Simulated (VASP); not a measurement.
A convergence study with VASP on FeO (rock salt, AFM-II order): a few settings are varied, all else stays as given below, so the limit is that of these other settings. The cell's lengths are 1 % over those of the tabulated start and one atom is moved, so it is off equilibrium.

```xyz
4
Lattice="4.3733 2.1867 2.1867 2.1867 4.3733 2.1867 2.1867 2.1867 4.3733" Properties=species:S:1:pos:R:3 pbc="T T T"
Fe     0.0000     0.0000     0.0000
Fe     4.3733     4.3733     4.3733
O      2.1867     2.1866     2.1866
O      6.6206     6.5600     6.5600
```
Starting moments (μB, in the order of the record's atoms Fe Fe O O): 4.0 -4.0 0.0 0.0.

Level of theory: PBE GGA, VASP's PBE PAW potentials (set 64) (plane waves; VASP). The last row used: 700 eV cut-off, 7×7×7 Γ-centred mesh, Gaussian smearing of 0.050 eV, potentials Fe_pv O.

Energies of different potentials or hybrids have different zeros.

```
setting                      E (eV/atom)  pressure (GPa)  largest force (eV/Å)  plane waves
---------------------------  -----------  --------------  --------------------  -----------
ENCUT = 300, POTCAR Fe O         -7.5182          -43.95                 0.274          518
ENCUT = 400, POTCAR Fe O         -7.4450          -13.57                 0.251          775
ENCUT = 520, POTCAR Fe O         -7.4377           -8.40                 0.256         1135
ENCUT = 700, POTCAR Fe O         -7.4399           -8.61                 0.257         1780
ENCUT = 900, POTCAR Fe O      (withheld)      (withheld)                 0.256         2591
ENCUT = 300, POTCAR Fe_pv O      -7.5268          -45.80                 0.266          518
ENCUT = 400, POTCAR Fe_pv O   (withheld)      (withheld)            (withheld)          775
ENCUT = 520, POTCAR Fe_pv O      -7.4513           -8.48                 0.256         1135
ENCUT = 700, POTCAR Fe_pv O      -7.4537           -8.71                 0.256         1780
```

**Question.** Some entries are withheld; supply them.

**Answer.** 
- ENCUT = 400, POTCAR Fe_pv O, E (eV/atom): -7.4583
- ENCUT = 400, POTCAR Fe_pv O, pressure (GPa): -14.14
- ENCUT = 400, POTCAR Fe_pv O, largest force (eV/Å): 0.249
- ENCUT = 900, POTCAR Fe O, E (eV/atom): -7.4403
- ENCUT = 900, POTCAR Fe O, pressure (GPa): -8.33

Left out are rungs that failed or repeat a setting and relaxations that didn't move; long series are thinned to 24 rows.

The compound is FeO in the rock salt, AFM-II order structure. The cell was not relaxed at this level, forces remain on its atoms. The spin order is the one that the start imposed; others were not tried in this run.
